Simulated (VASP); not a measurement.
Computed with AM05 GGA, VASP's PBE PAW potentials (set 64) (plane waves; VASP). For the first row: Settings: 520 eV cut-off, 13×13×13 Γ-centred mesh, first-order Methfessel-Paxton smearing of 0.10 eV, potentials Si Mo_sv.

| system | energy (eV/atom) |
|---|---|
| MoSi₂ (MoSi2 type) | -8.2379 |
| Si (diamond) | -5.5980 |
| Mo (bcc) | -11.5374 |

The references are the elements' solids at the same level; no temperature or zero-point terms are added.

What is the formation energy per atom of MoSi₂?

The references average (2×(-5.5980) + 1×(-11.5374))/3 = -7.5778 eV, so the formation energy is -8.2379 − (-7.5778) = -0.660 eV/atom.
